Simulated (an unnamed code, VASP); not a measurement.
# Cross-check of TaSe2 (2H-TaSe2 monolayer) between VASP and the unnamed code

Aim: how closely do two programs agree when they are given the same cell, functional and k mesh? Of the first pair: The structure shown is the start of the unnamed-code relaxation below; VASP solves that cell, so the two are compared at the walk's first step.

Program: the unnamed code. Level of theory: plane waves, with VASP 6.6.1 beside it; LDA. Results are calculated unless marked as measured.

## (1) Set-up

The cell holds 3 atoms: 2 Se and 1 Ta. Its edges and angles: a = 3.470 Å, b = 3.470 Å, c = 31.335 Å, α = 90.0°, β = 90.0°, γ = 120.0°. Vacuum lies along c. The height across the vacuum is the one that the program set for its solve, not the one typed.

## (2) the unnamed code: relaxation, LDA

The unnamed code runs on its default PAW (the set named soft_2) files.

The two programs are compared at the cell with which this relaxation starts, whose forces are those of its first step.

Contents of input.yaml:

```yaml
crystal:
  lattice:
    - [3.47, 0.0, 0.0]
    - [-1.735, 3.0051081511, 0.0]
    - [0.0, 0.0, 21.7676871774]
  atoms:
    - { symbol: Se, position: [0.3333333333, 0.6666666667, 0.4134568788] }
    - { symbol: Ta, position: [0.0, 0.0, 0.5] }
    - { symbol: Se, position: [0.3333333333, 0.6666666667, 0.5865431212] }
  periodic: [true, true, false]
kpoints:
  mp_grid: { grid: [12, 12, 1] }
hamiltonian:
  xc: lda
scf:
  occupations: { method: fermi_dirac, width: 0.05 }
  convergence: { dr2_threshold: 1.0e-09 }
relax:
  f_tol: 0.004
  max_steps: 90
  cell: {}
output:
  write_potential: true
  write_density: true
  volumetric_format: npy
```

On the command line:

```sh
$ dft run input.yaml --threads 2 --pin off --max-ram 3072MiB --backend cpu --events-out ev --progress --plain --runs-dir out
```

Numbers of over 12 decimals in the logs are rounded to 6 here.

The program printed:

```text
Warning: crystal.periodic: the lattice vector that does not repeat stood 0.000° off the slab's normal, 21.768 Å along it as the deck builds it. The run solves the slab on a vector along the normal, 31.335 Å long, with every atom where it was (on the deck's vector they left 18.00 Å outside them, and the widest stretch free of ions among them is 1.88 Å). A fractional position that the run reports is one of the run's ce [...]
Warning: relax.cell: scf.convergence.dr2_threshold = 1e-9 eV is looser than the 1.58270245271e-10 eV advised for a relaxation that steers and ends on the stress (1e-10 eV for each atom of the cell: 3, times the square of relax.cell.stress_2d_tol = 0.05 N/m over 13.8 Å (the atoms' height at the walk's start and 5 Å past either face), 3.632e-2 GPa, over a crystal's default 0.05). What an SCF threshold leaves in a stress goes as its square root, and in the free energy as the threshold itself, and one threshold admits the most on a small cell: [figures from the program's tests cut] Set scf.convergence.dr2_threshold to 1.58270245271e-10 eV or tighter. [rest of the remark cut]
crystal.periodic: the lattice vector that does not repeat stood 0.000° off the slab's normal, 21.768 Å along it as the deck builds it. The run solves the slab on a vector along the normal, 31.335 Å long, with every atom where it was (on the deck's vector they left 18.00 Å outside them, and the widest stretch free of ions among them is 1.88 Å). A fractional position that the run reports is one of the run's cell, which [...]
Engine: dft, x86_64-unknown-linux-gnu
Pseudopotentials: kind: paw
Pseudopotential: Se, paw, valence charge 16, recommended cutoff 420 eV (normal), Se.paw
Pseudopotential: Ta, paw, valence charge 13, recommended cutoff 420 eV (normal), Ta.paw
Functional definition: SPW92
  exchange = slater_x
  correlation = pw_c
Crystal: 3 atoms, lattice volume = 326.757 Å³
Basis set: ecut = 420 eV, 6351 PW (Γ)
Bands: 27, of which v1, the nominal top of the filled ones, is band 23 counted from 1 (22 counted from 0)
Symmetry: 12 space group operations
Space group: P-6m2 (ITA 187), of the structure as read, at distance tolerance 6.9e-5 Å
k-points: 19 of 144 (time reversal used)
Non-local potential: Se, projectors of the file, l = 0: 2, l = 1: 2, l = 2: 3, l = 3: 1
Non-local potential: Ta, projectors of the file, l = 0: 3, l = 1: 2, l = 2: 2, l = 3: 1
[...]
Crystal: 3 atoms, lattice volume = 312.792 Å³
iter 1 solved again at ethr=7.60e-8 eV; its pass at ethr=3.10e-3 eV (dr2=3.42e-5 eV) is discarded
SCF iter   1: F=—  HF=-20451.489019 eV  |F-HF|=—  |Δ(HF+E_count)|=         —  Δρ=6.79e-5  dr2=3.33e-5  ethr=7.60e-8  ⟨swp⟩=3.8  Hψ=3134  notcnv=0
preconditioner: auto → LDOS  [insulator: Δε(μ)=0.162 eV  Ē_g=8.430 eV  σ=0.050 eV  W_gap=0.66  n_scr=18 (ndim 8)  ℏωp=8.7 eV  f_vac=0.774  D(μ)=2.30/eV (n_scr^D=10)  ε∞_Penn≈2.1  β→1.0]
SCF iter   2: F=—  HF=-20451.489012 eV  |F-HF|=—  |Δ(HF+E_count)|=   6.90e-6  Δρ=2.81e-5  dr2=2.78e-6  ethr=7.40e-8  ⟨swp⟩=3.1  Hψ=770  notcnv=0
SCF iter   3: F=—  HF=-20451.489097 eV  |F-HF|=—  |Δ(HF+E_count)|=   8.48e-5  Δρ=7.34e-6  dr2=5.48e-7  ethr=6.18e-9  ⟨swp⟩=3.5  Hψ=1123  notcnv=0
SCF iter   4: F=—  HF=-20451.489097 eV  |F-HF|=—  |Δ(HF+E_count)|=   6.89e-8  Δρ=3.37e-6  dr2=6.69e-8  ethr=1.22e-9  ⟨swp⟩=4.0  Hψ=1192  notcnv=0
SCF iter   5: F=—  HF=-20451.489097 eV  |F-HF|=—  |Δ(HF+E_count)|=  5.86e-10  Δρ=6.42e-7  dr2=1.16e-9  ethr=1.49e-10  ⟨swp⟩=3.2  Hψ=891  notcnv=0
SCF iter   6: F=-20451.489097 eV  HF=-20451.489097 eV  |F-HF|=5.82e-11  |Δ(HF+E_count)|=   5.76e-9  Δρ=1.60e-7  dr2=1.21e-10  ethr=2.22e-12  ⟨swp⟩=12.4  Hψ=3776  notcnv=0
SCF 5 converged in 6 iterations: F = -20451.489097 eV  dr2 = 1.21e-10
relax step   5: F+E_penalty+E_count = -20451.48909678 eV  Δ(F+E_penalty+E_count) = -6.843e-5 eV  max|allowed force component| = 5.361e-4 eV/Å  Δτ_max = 0.0020 Å  P = -0.012 N/m  Ω = 312.792 Å³  energy of the carried Pulay correction = +5.693e-4 eV  fix = [c, alpha, beta]  reactions: c -0.000 N/m  (6 SCF iters, accepted)
Initial wavefunctions: pseudopotential atomic-orbital guess (no wavefunctions were taken with the density)
iter 1 solved again at ethr=4.01e-7 eV; its pass at ethr=3.10e-3 eV (dr2=1.80e-4 eV) is discarded
SCF iter   1: F=—  HF=-20451.488515 eV  |F-HF|=—  |Δ(HF+E_count)|=         —  Δρ=2.10e-5  dr2=1.70e-7  ethr=4.01e-7  ⟨swp⟩=7.2  Hψ=5630  notcnv=0
eigensolver tolerance schedule: the retry pair's looser diagonalisation over-reported the residual by 1058.78 of it (diagonalisation noise at 0.16 of the residual, at the tolerance the schedule requests for it); recorded, not acted on — ethr = c·dr2/N_el stays at c = 1.0e-1
preconditioner: auto → LDOS  [insulator: Δε(μ)=0.162 eV  Ē_g=8.432 eV  σ=0.050 eV  W_gap=0.66  n_scr=18 (ndim 8)  ℏωp=8.7 eV  f_vac=0.774  D(μ)=2.30/eV (n_scr^D=10)  ε∞_Penn≈2.1  β→1.0]
SCF iter   2: F=—  HF=-20451.488514 eV  |F-HF|=—  |Δ(HF+E_count)|=   3.66e-7  Δρ=3.97e-6  dr2=7.97e-8  ethr=3.78e-10  ⟨swp⟩=4.7  Hψ=1612  notcnv=0
SCF iter   3: F=—  HF=-20451.488514 eV  |F-HF|=—  |Δ(HF+E_count)|=   1.92e-7  Δρ=1.89e-6  dr2=8.01e-9  ethr=1.77e-10  ⟨swp⟩=3.2  Hψ=1172  notcnv=0
SCF iter   4: F=-20451.488514 eV  HF=-20451.488514 eV  |F-HF|=5.09e-11  |Δ(HF+E_count)|=  7.13e-10  Δρ=3.18e-7  dr2=1.16e-10  ethr=2.22e-12  ⟨swp⟩=15.3  Hψ=4984  notcnv=0
SCF 6 converged in 4 iterations: F = -20451.488514 eV  dr2 = 1.16e-10
relax step   6: F+E_penalty+E_count = -20451.48851401 eV  Δ(F+E_penalty+E_count) = +5.828e-4 eV  max|allowed force component| = 6.515e-4 eV/Å  Δτ_max = 0.0000 Å  P = -0.013 N/m  Ω = 312.792 Å³  fix = [c, alpha, beta]  reactions: c -0.000 N/m  stress off target by 1.27e-2 N/m on what of the cell is left free  SCF on the basis re-selected at this cell (its energy is not comparable with the rows above)  (4 SCF iters)
basis re-selected at this cell: Δ(F+E_penalty+E_count) = +5.828e-4 eV, ΔP = -0.001 N/m vs the last step (what re-selecting the basis moved, of the pressure what is left beyond the Pulay correction that the steps carried, after the strain that the cell walked since its last selection, with what the two solves' SCF thresholds leave and, on support functions, any second-order correction that the steps lacked; it is no m [...]
WARN: The output density's exchange-correlation potential varies sharply where the density is thin. Do not read a vacuum level from v_tot or v_xc, or from such a field of the output density. On a cell that repeats whose density bears no net charge and no dipole along the vacuum's axis use v_es (v_loc + v_h of the components); under efield.dipole_correction with no amplitude use v_es + v_field, which holds any externa [...]
SCF converged after 4 iterations
Free energy (F): -20451.488514 eV
Harris-Foulkes:  -20451.488514 eV  (|F-HF|=5.09e-11)
Internal energy: -20451.468765 eV  (E = F + TS)
E sigma→0 (E₀):  -20451.478639 eV
Entropy (-TS):   -0.019749 eV (-6.583 meV/atom)
Fermi energy:    -5.633034 eV
--- Per-component energies (eV) ---
  E_band       = -1626.734196
  E_kinetic    = 607.686319
  E_local      = -117827.837152  (includes V_loc(G=0)·N_el)
  E_nonlocal   = -1158.310743
  E_hartree    = 58422.748274
  E_xc         = -425.495924
  E_vxc        = -402.954372  (∫ρ·V_xc dr)
  E_paw        = -11802.665538  (= ΣΔE_a)
  E_vpaw       = 309.186404  (= ΣTr[D̂ρ^β])
  E_aug_tail   = -0.001048  (compensation charges beyond the density's cutoff)
  E_ewald      = 51727.713421
  E_core_change = 4.693627  (= ΣΔE_core)
  E_smearing   = -0.019749  (= −TS)
  E_closure    = 0.000000  (closes the sum)
  Σ components = -20451.488514   (vs F -20451.488514, Δ=0.00e0)
--- Forces (eV/Å), atoms counted from 1 ---
  atom   1  Se     0.00000000    -0.00000000    -0.00065154
  atom   2  Ta     0.00000000    -0.00000000    -0.00000000
  atom   3  Se     0.00000000    -0.00000000     0.00065154
  max |Σ_I F_I| component: 6.25e-17 eV/Å
--- 2D stress c σ (N/m, compression-positive) ---
       -0.012726       0.000000       0.000000
        0.000000      -0.012726       0.000000
        0.000000       0.000000       0.000000
  P = ½ c Tr σ = -0.0127 N/m
--- Band table (eV; the first three rows and the last of 19) ---
  k-point 0: bands = [... 19 lower, -7.2582, -6.4152, -6.4152, -4.9908, -2.2283, -2.2283, -2.0954, -2.0954]
  k-point 1: bands = [... 19 lower, -7.4712, -6.5900, -6.4093, -5.0449, -2.4684, -2.4054, -2.1972, -2.0239]
  k-point 2: bands = [... 19 lower, -7.2342, -6.9966, -6.5636, -5.2943, -2.8687, -2.4883, -2.4138, -1.5553]
  k-point 18: bands = [... 19 lower, -8.9287, -8.3917, -7.3503, -4.9354, -3.3583, -1.8566, -1.2499, -0.0229]
  the weakly bound empty levels are not read free of the cell's end (no_gap_told)
--- Relaxed structure (5 steps of the walk, 5 accepted, 1 SCFs on fresh bases) ---
  F+E_penalty+E_count = -20451.48851401 eV   max|allowed force component| = 6.515e-4 eV/Å   (the final SCF, on the basis selected at the relaxed cell)
  cell:  # Å, volume = 312.7921 Å³
    - [3.395042, 0.0, 0.0]
    - [-1.697521, 2.940193, 0.0]
    - [0.0, 0.0, 31.335374]
  atoms:
    - { symbol: Se, position: [0.333333, 0.666667, 0.294436] }
    - { symbol: Ta, position: [-2.878355989888598e-17, 0, 0.347334] }
    - { symbol: Se, position: [0.333333, 0.666667, 0.400232] }
```

Run time: 67 s. Hardware: 2 threads of AMD EPYC 7R43 (Zen 3), shared host.

Reading the cycles: dr2 is the Hartree energy of the density residual (eV), the measure of convergence; HF is the Harris–Foulkes estimate of the energy, which meets the free energy F at convergence.

## (3) VASP: single point, LDA, start cell, pair 1

The same cell, functional (in two slightly different forms), mesh and smearing now go to VASP, with its own data sets.

Lines of VASP's logs that name or quote its potential files are left out.

Contents of INCAR:

```
SYSTEM = TaSe2
PREC = Accurate
ENCUT = 400
EDIFF = 1E-06
NELM = 120
ISMEAR = -1
SIGMA = 0.05
LREAL = .FALSE.
ALGO = Normal
GGA = CA
NBANDS = 17
LASPH = .TRUE.
LORBIT = 11
LWAVE = .FALSE.
LCHARG = .FALSE.
ISIF = 2
LDIPOL = .TRUE.
IDIPOL = 3
DIPOL = 0.5 0.5 0.347
LVHAR = .TRUE.
GGA_COMPAT = .FALSE.
NELMDL = -8
```

Contents of POSCAR:

```
TaSe2
1.0
    3.4700000000      0.0000000000      0.0000000000
   -1.7350000000      3.0051080000      0.0000000000
    0.0000000000      0.0000000000     31.3353740000
Se Ta
2 1
Direct
    0.3333332779      0.6666665557      0.2872153369
    0.3333332779      0.6666665557      0.4074528359
    0.0000000000      0.0000000000      0.3473341023
```

Contents of KPOINTS:

```
Automatic mesh
0
Gamma
12 12 1
0 0 0
```

Potentials, in the order of the species: Se and Ta_pv (LDA family, release 64).

On the command line:

```sh
$ mpirun -np 1 vasp_std
```

The program printed:

```text
[banner, memory and clock lines left out]
running    1 mpi-ranks, on    1 nodes
 distrk:  each k-point on    1 cores,    1 groups
 distr:  one band on    1 cores,    1 groups

 POSCAR found type information on POSCAR SeTa
 POSCAR found :  2 types and       3 ions
 LDA part: xc-table for (Slater(with rela. corr.)+CA(PZ))
 , standard interpolation
 POSCAR, INCAR and KPOINTS ok, starting setup
 FFT: planning ... GRIDC
 FFT: planning ... GRID_SOFT
 FFT: planning ... GRID
 WAVECAR not read
 entering main loop
       N       E                     dE             d eps       ncg     rms          rms(c)
DAV:   1     0.114118736105E+03    0.11412E+03   -0.85804E+03   830   0.764E+02
DAV:   2    -0.105092243092E+02   -0.12463E+03   -0.12255E+03   893   0.170E+02
DAV:   3    -0.240083036028E+02   -0.13499E+02   -0.13396E+02   952   0.556E+01
DAV:   4    -0.242128334473E+02   -0.20453E+00   -0.20382E+00   915   0.808E+00
DAV:   5    -0.242165334801E+02   -0.37000E-02   -0.36913E-02   870   0.985E-01
DAV:   6    -0.242166512549E+02   -0.11777E-03   -0.11761E-03   898   0.168E-01
DAV:   7    -0.242166563273E+02   -0.50724E-05   -0.50717E-05   920   0.317E-02
DAV:   8    -0.242166565665E+02   -0.23915E-06   -0.23891E-06   839   0.605E-03    0.117E+01
DAV:   9    -0.230407784947E+02    0.11759E+01   -0.10699E+01   736   0.153E+01    0.539E+00
DAV:  10    -0.228656425064E+02    0.17514E+00   -0.51213E+00   729   0.894E+00    0.311E+00
DAV:  11    -0.226538806483E+02    0.21176E+00   -0.10764E+00   732   0.497E+00    0.456E-01
DAV:  12    -0.226529216367E+02    0.95901E-03   -0.34539E-02   727   0.105E+00    0.282E-01
DAV:  13    -0.226519594919E+02    0.96214E-03   -0.62559E-03   803   0.498E-01    0.973E-02
DAV:  14    -0.226518620691E+02    0.97423E-04   -0.17792E-03   781   0.233E-01    0.816E-02
[...]
DAV:  18    -0.226527864561E+02   -0.16505E-03   -0.74707E-05   816   0.360E-02    0.748E-03
DAV:  19    -0.226529058646E+02   -0.11941E-03   -0.96438E-06   789   0.115E-02    0.275E-03
DAV:  20    -0.226529641597E+02   -0.58295E-04   -0.18564E-06   712   0.493E-03    0.147E-03
DAV:  21    -0.226529890665E+02   -0.24907E-04   -0.10705E-06   675   0.355E-03    0.114E-03
DAV:  23    -0.226530064471E+02   -0.64090E-05   -0.26519E-07   592   0.139E-03    0.395E-04
DAV:  24    -0.226530086441E+02   -0.21970E-05   -0.75500E-08   518   0.808E-04    0.182E-04
DAV:  25    -0.226530099530E+02   -0.13089E-05   -0.27785E-08   473   0.446E-04    0.135E-04
DAV:  26    -0.226530102774E+02   -0.32439E-06   -0.45462E-09   350   0.241E-04
   1 F= -.22653010E+02 E0= -.22637152E+02  d E =-.317161E-01
```

(Part 1 of 2 ends here.)

[Lines on the potential files, build, host, timing and source positions are cut from VASP's logs without a mark.]

[Logs are printed without paths, hosts, clocks, repeated set-up lines and the standing remarks that a program may print on its own settings, such as how far it seeks lower states.]

[Hosts, paths, dates, database ids (printed as entryN), source tags and the programs' standing remarks are cut or masked in the printed files.]

[VASP runs that did not converge can be left out without a line of their own.]
